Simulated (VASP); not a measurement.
Data:

```
CELL_PARAMETERS angstrom
      0.00000     3.24450     3.24450
      3.24450     0.00000     3.24450
      3.24450     3.24450     0.00000
ATOMIC_POSITIONS crystal
  Sn 0.00236 0.99381 0.00725
  Sn 0.24763 0.25619 0.24275
```

These are PBE GGA, VASP's PBE PAW potentials (set 64) (plane waves; VASP 6.6.1) values and carry that method's errors. Settings: 300 eV cut-off, 4×4×4 Γ-centred mesh, Fermi-Dirac smearing of 0.020 eV, potentials Sn_d.

At this cut-off the stress carries a Pulay error, which pulls relaxed volumes low. Energy and stress use the plane-wave basis of the starting cell.

Question: The ions, cell shape and volume are relaxed. Predict the relaxed structure.

Answer: 
```
CELL_PARAMETERS angstrom
      0.03304     3.33278     3.33959
      3.37297     0.00006     3.37272
      3.33922     3.33201     0.03366
ATOMIC_POSITIONS crystal
  Sn 0.00212 0.99796 0.00203
  Sn 0.24788 0.25204 0.24797
```
This is diamond-type α-Sn, slightly distorted. The ideal crystal is cubic (Fd-3m). The small departure from it goes with the displaced start and the coarse k-mesh of this zero-gap material, and isn't a sign of another phase.

Question: How do energy and volume change from the first to the last step?

Answer: The energy (σ→0) changes by -39.3 meV/atom and the volume by +8.8 %, in 11 ionic steps.

```
step  E(σ→0) (eV)  max force (eV/Å)  pressure (GPa)  volume (Å³)
----  -----------  ----------------  --------------  -----------
1         -7.4326             0.453            3.55        68.31
2         -7.5042             0.117           -0.70        76.04
3         -7.5102             0.025            0.15        74.18
4         -7.5102             0.027            0.01        74.30
5         -7.5107             0.035           -0.09        74.51
6         -7.5107             0.041           -0.11        74.57
7         -7.5110             0.025            0.02        74.36
8         -7.5110             0.019            0.03        74.29
9         -7.5110             0.009            0.08        74.15
10        -7.5111             0.018            0.08        74.22
11        -7.5111             0.009            0.01        74.32
```

The structure is a typed Sn crystal. In the starting cell atoms are displaced from their ideal sites. This run relaxes it. The displaced atoms break the cubic symmetry, so the cell was free to distort. The k-mesh is coarse (spacing up to 0.41 per Å, 2π included), so the numbers may not be converged in it. The run is one of a series of settings (EDIFFG = -0.01, IBRION = 2, ISIF = 3, NSW = 50 against the base run), some of them coarse on purpose.
